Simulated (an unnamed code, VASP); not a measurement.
# Cross-check of GeH between VASP and the unnamed code, part 2 of 2

Aim: how closely do two programs agree when they are given the same cell, functional and k mesh? The structure shown is the start of the unnamed-code relaxation below; VASP solves that cell, so the two are compared at the walk's first step.

VASP 6.6.1 and the unnamed code.

So far. Step 4 (Side by side): The forces differ by 7.5 meV/Å r.m.s., which is 3.9 % of the r.m.s. force of 0.191 eV/Å (both taken over all components). Where the cell holds vacuum, a pressure given here is an average over it and none of the material.

### 6. VASP: single point, PBEsol, start cell, pair 2

Level of this step: PBEsol; plane waves and PAW (Ge_d, H) (VASP).

The same cell, functional, mesh and smearing now go to VASP, with its own data sets.

The input, INCAR:

```
SYSTEM = Ge2H
PREC = Accurate
ENCUT = 410
EDIFF = 1E-06
NELM = 120
ISMEAR = -1
SIGMA = 0.02
LREAL = .FALSE.
ALGO = Normal
GGA = PS
NBANDS = 35
LORBIT = 11
LWAVE = .FALSE.
LCHARG = .FALSE.
ISIF = 2
LDIPOL = .TRUE.
IDIPOL = 3
DIPOL = 0.5 0.5 0.5
LVHAR = .TRUE.
LASPH = .TRUE.
GGA_COMPAT = .FALSE.
EFERMI = MIDGAP
NELMDL = -8
KPAR = 2
```

The input, POSCAR:

```
Ge2H
1.0
    4.0008101680      0.0000000000      0.0000000000
   -2.0004050840      3.4648032412      0.0000000000
    0.0000000000      0.0000000000     41.6000000000
Ge H
4 2
Direct
    0.3333333582      0.6666667165      0.4509217548
    0.0000000249      0.0000000498      0.4705530529
    0.0000000249      0.0000000498      0.5294469471
    0.6666666915      0.3333333832      0.5490782452
    0.3333333582      0.6666667165      0.4136621394
    0.6666666915      0.3333333832      0.5863378606
```

The input, KPOINTS:

```
Automatic mesh
0
Gamma
6 6 1
0 0 0
```

Potentials, in the order of the species: Ge_d and H (PBE family, release 64).

Command:

```
$ mpirun -np 2 vasp_std
```

Numbers of over 12 decimals in the logs are rounded to 6 here.

Log:

```text
[banner, memory and clock lines left out]
running    2 mpi-ranks, on    1 nodes
[...]
[... a notice as in an earlier step ...]

 LDA part: xc-table for (Slater+PW92), standard interpolation
 POSCAR, INCAR and KPOINTS ok, starting setup
[...]
entering main loop
       N       E                     dE             d eps       ncg     rms          rms(c)
DAV:   1     0.378754521656E+03    0.37875E+03   -0.27246E+04   602   0.166E+03
DAV:   2     0.197095719317E+02   -0.35904E+03   -0.35259E+03   664   0.341E+02
DAV:   3    -0.250001155896E+02   -0.44710E+02   -0.44535E+02   763   0.147E+02
DAV:   4    -0.264375117988E+02   -0.14374E+01   -0.14365E+01   582   0.352E+01
[...]
DAV:  26    -0.257251390692E+02   -0.31366E-05   -0.13974E-07   373   0.121E-02    0.258E-04
DAV:  27    -0.257251402702E+02   -0.12011E-05   -0.60259E-08   370   0.100E-02    0.118E-04
DAV:  28    -0.257251408817E+02   -0.61150E-06   -0.38602E-08   343   0.604E-03
   1 F= -.25725141E+02 E0= -.25725141E+02  d E =-.330845E-09
```

OUTCAR, selected parts (step 6):

```text
  Total       -0.5319714     -0.5319714     -1.1684582      0.0000000      0.0000000      0.0000000
  in kB       -1.4780155     -1.4780155     -3.2464140      0.0000000      0.0000000      0.0000000
  external PRESSURE =      -2.0674817 kB  Pullay stress =       0.0000000 kB

 POSITION                                       TOTAL-FORCE (eV/Angst)
 -----------------------------------------------------------------------------------
     -0.00000      2.30987     18.75834        -0.000000     -0.000000      0.264975
     -0.00000      0.00000     19.57501        -0.000000     -0.000000     -0.095285
     -0.00000      0.00000     22.02499         0.000000     -0.000000      0.095285
      2.00041      1.15493     22.84166         0.000000     -0.000000     -0.264975
     -0.00000      2.30987     17.20834         0.000000      0.000000      0.001073
      2.00041      1.15493     24.39166         0.000000     -0.000000     -0.001073
 -----------------------------------------------------------------------------------
    total drift:                                0.000000     -0.000381      0.000000

  FREE ENERGIE OF THE ION-ELECTRON SYSTEM (eV)
  ---------------------------------------------------
  free  energy   TOTEN  =       -25.7251408817 eV

  energy  without entropy=      -25.7251408814  energy(sigma->0) =      -25.72514088

[... 3 further parts left out ...]
[key lines of the parts left out:]
E-fermi :  -2.5696
```

### 7. Differences

Forces (eV/Å; atoms numbered as in POSCAR):

```
atom       unnamed x, y, z          VASP x, y, z
 Ge1   0.000, 0.000, 0.276   0.000, 0.000, 0.265
 Ge2  0.000, 0.000, -0.095  0.000, 0.000, -0.095
 Ge3   0.000, 0.000, 0.095   0.000, 0.000, 0.095
 Ge4  0.000, 0.000, -0.276  0.000, 0.000, -0.265
  H5  0.000, 0.000, -0.014   0.000, 0.000, 0.001
  H6   0.000, 0.000, 0.014  0.000, 0.000, -0.001
```

The forces differ by 6.2 meV/Å r.m.s., which is 6.6 % of the r.m.s. force of 0.094 eV/Å (both taken over all components). Where the cell holds vacuum, a pressure given here is an average over it and none of the material.

### 8. The unnamed code: relaxation, PBEsol

The two programs are compared at the cell with which this relaxation starts, whose forces are those of its first step. This pair takes another composition, Ge3H, with 8 atoms.

The structure compared here is the start of the unnamed-code relaxation; VASP solves that cell, so the two are compared at the walk's first step.

The input, input.yaml:

```yaml
crystal:
  lattice:
    - [4.000810168, 0.0, 0.0]
    - [-2.000405084, 3.4648032412, 0.0]
    - [0.0, 0.0, 48.1]
  atoms:
    - { symbol: Ge, position: [0.333333333, 0.666666667, 0.4235971143] }
    - { symbol: Ge, position: [0.0, 0.0, 0.4405755333] }
    - { symbol: Ge, position: [0.0, 0.0, 0.4915107901] }
    - { symbol: Ge, position: [0.666666667, 0.333333333, 0.5084892099] }
    - { symbol: Ge, position: [0.666666667, 0.333333333, 0.5594244667] }
    - { symbol: Ge, position: [0.333333333, 0.666666667, 0.5764028857] }
    - { symbol: H, position: [0.333333333, 0.666666667, 0.3913725824] }
    - { symbol: H, position: [0.333333333, 0.666666667, 0.6086274176] }
  periodic: [true, true, false]
kpoints:
  mp_grid: { grid: [6, 6, 1] }
hamiltonian:
  xc: pbesol
  pseudopotentials: { kind: paw, paw: { folder: soft_1 }, xc_functional: pbe }
scf:
  occupations: { method: fermi_dirac, width: 0.02 }
relax:
  f_tol: 0.02
  max_steps: 100
```

Command:

```
$ dft run input.yaml --threads 3 --pin off --max-ram 92160MiB --backend cuda --events-out ev --progress --plain --runs-dir out --devices 1 --max-vram 13GiB
```

Log:

```text
GPUs: using 1 of 1 available (devices: 1).
[...]
GPU FFT provider: cuFFT
GPU libraries: cuBLAS 13.8.2, cuFFT 12.4.0, cuSOLVER 12.3.4
Crystal: 8 atoms, lattice volume = 666.763 Å³
Basis set: ecut = 420 eV, 13133 PW (Γ), exchange–correlation on 54×54×648 points (8 copies of the dense FFT grid, shifted against one another)
Bands: 52, of which v1, the nominal top of the filled ones, is band 43 counted from 1 (42 counted from 0)
[...]
atoms:
    - { symbol: Ge, position: [0.333333, 0.666667, 0.424464] }
    - { symbol: Ge, position: [4.62592927788795e-18, 1.3877787807814457e-17, 0.440714] }
    - { symbol: Ge, position: [4.62592927788795e-18, 1.3877787807814457e-17, 0.491501] }
    - { symbol: Ge, position: [0.666667, 0.333333, 0.508499] }
    - { symbol: Ge, position: [0.666667, 0.333333, 0.559286] }
    - { symbol: Ge, position: [0.333333, 0.666667, 0.575536] }
    - { symbol: H, position: [0.333333, 0.666667, 0.392185] }
    - { symbol: H, position: [0.333333, 0.666667, 0.607815] }
[key lines of the parts left out:]
SCF converged after 2 iterations
Free energy (F): -25551.676257 eV
Fermi energy:    -4.154208 eV
```

Wall time 13 s (1 × NVIDIA H100 80GB HBM3 (shared by up to 6 runs) with 3 threads of AMD EPYC 7R13 (Zen 3), shared host); peak memory 1 GiB.

### 9. VASP: single point, PBEsol, start cell, pair 3

The same cell, functional, mesh and smearing now go to VASP, with its own data sets.

Changes to INCAR since step 6:

```diff
@@ -1,2 +1,2 @@
-SYSTEM = Ge2H
+SYSTEM = Ge3H
 PREC = Accurate
@@ -10,3 +10,3 @@
 GGA = PS
-NBANDS = 35
+NBANDS = 53
 LORBIT = 11
```

The input, POSCAR:

```
Ge3H
1.0
    4.0008101680      0.0000000000      0.0000000000
   -2.0004050840      3.4648032412      0.0000000000
    0.0000000000      0.0000000000     48.1000000000
Ge H
6 2
Direct
    0.3333333582      0.6666667165      0.4235971102
    0.0000000249      0.0000000498      0.4405755301
    0.0000000249      0.0000000498      0.4915107900
    0.6666666915      0.3333333832      0.5084892100
    0.6666666915      0.3333333832      0.5594244699
    0.3333333582      0.6666667165      0.5764028898
    0.3333333582      0.6666667165      0.3913725780
    0.3333333582      0.6666667165      0.6086274220
```

KPOINTS is that of step 6.

Command:

```
$ mpirun -np 2 vasp_std
```

Log:

```text
[banner, memory and clock lines left out]
running    2 mpi-ranks, on    1 nodes
[...]
[... a notice as in an earlier step ...]

 LDA part: xc-table for (Slater+PW92), standard interpolation
 POSCAR, INCAR and KPOINTS ok, starting setup
[...]
entering main loop
       N       E                     dE             d eps       ncg     rms          rms(c)
DAV:   1     0.659920871890E+03    0.65992E+03   -0.40602E+04   922   0.191E+03
DAV:   2     0.593833284359E+02   -0.60054E+03   -0.58821E+03   987   0.443E+02
DAV:   3    -0.320140229015E+02   -0.91397E+02   -0.90993E+02  1037   0.172E+02
DAV:   4    -0.362967761169E+02   -0.42828E+01   -0.42730E+01   874   0.446E+01
[...]
DAV:  27    -0.355631265247E+02   -0.15898E-05   -0.63563E-08   586   0.360E-03    0.105E-04
DAV:  28    -0.355631275600E+02   -0.10353E-05   -0.32245E-08   549   0.361E-03    0.122E-04
DAV:  29    -0.355631283252E+02   -0.76512E-06   -0.25154E-08   542   0.314E-03
   1 F= -.35563128E+02 E0= -.35563128E+02  d E =-.151853E-06
```

Hardware: 2 MPI ranks of Intel Xeon Platinum 8488C (Sapphire Rapids), shared host.

From OUTCAR (step 9):

```text
  Total       -0.5021619     -0.5021619     -1.2126161      0.0000000      0.0000000      0.0000000
  in kB       -1.2066540     -1.2066540     -2.9138173      0.0000000      0.0000000      0.0000000
  external PRESSURE =      -1.7757084 kB  Pullay stress =       0.0000000 kB

 POSITION                                       TOTAL-FORCE (eV/Angst)
 -----------------------------------------------------------------------------------
     -0.00000      2.30987     20.37502         0.000000     -0.000000      0.254076
     -0.00000      0.00000     21.19168        -0.000000     -0.000000     -0.161502
     -0.00000      0.00000     23.64167        -0.000000      0.000000     -0.064901
      2.00041      1.15493     24.45833         0.000000      0.000000      0.064901
      2.00041      1.15493     26.90832         0.000000     -0.000000      0.161502
     -0.00000      2.30987     27.72498         0.000000     -0.000000     -0.254076
     -0.00000      2.30987     18.82502        -0.000000     -0.000000     -0.012222
     -0.00000      2.30987     29.27498         0.000000     -0.000000      0.012222
 -----------------------------------------------------------------------------------
    total drift:                                0.000001     -0.000543      0.000487

  FREE ENERGIE OF THE ION-ELECTRON SYSTEM (eV)
  ---------------------------------------------------
  free  energy   TOTEN  =       -35.5631283252 eV

  energy  without entropy=      -35.5631281733  energy(sigma->0) =      -35.56312825

[... 3 further parts left out ...]
[key lines of the parts left out:]
E-fermi :  -2.1994
```

### 10. Comparison

Forces (eV/Å; atoms numbered as in POSCAR):

```
atom       unnamed x, y, z          VASP x, y, z
 Ge1   0.000, 0.000, 0.269   0.000, 0.000, 0.254
 Ge2  0.000, 0.000, -0.162  0.000, 0.000, -0.162
 Ge3  0.000, 0.000, -0.065  0.000, 0.000, -0.065
 Ge4   0.000, 0.000, 0.065   0.000, 0.000, 0.065
 Ge5   0.000, 0.000, 0.162   0.000, 0.000, 0.162
 Ge6  0.000, 0.000, -0.269  0.000, 0.000, -0.254
  H7  0.000, 0.000, -0.027  0.000, 0.000, -0.012
  H8   0.000, 0.000, 0.027   0.000, 0.000, 0.012
```

The forces differ by 6.0 meV/Å r.m.s., which is 6.8 % of the r.m.s. force of 0.089 eV/Å (both taken over all components). Where the cell holds vacuum, a pressure given here is an average over it and none of the material.

### 11. What came out

```json
{
 "r.m.s. force difference (single point, PBEsol, start cell, pair 1)": "7.5 meV/Å",
 "r.m.s. force difference (single point, PBEsol, start cell, pair 2)": "6.2 meV/Å",
 "r.m.s. force difference (single point, PBEsol, start cell, pair 3)": "6.0 meV/Å"
}
```

**Reading.** The r.m.s. force difference is 7.5 meV/Å (single point, PBEsol, start cell, pair 1), within the 12 meV/Å picked in this series as the mark of a large difference. 8 further pairs of this series are not shown here. How closely two codes agree says nothing of how well the functional describes the real material.

[Lines on the potential files, build, host, timing and source positions are cut from VASP's logs without a mark.]

[Logs are printed without paths, hosts, clocks, repeated set-up lines and the standing remarks that a program may print on its own settings, such as how far it seeks lower states.]

[Hosts, paths, dates, database ids (printed as entryN), source tags and the programs' standing remarks are cut or masked in the printed files.]

[VASP runs that did not converge can be left out without a line of their own.]
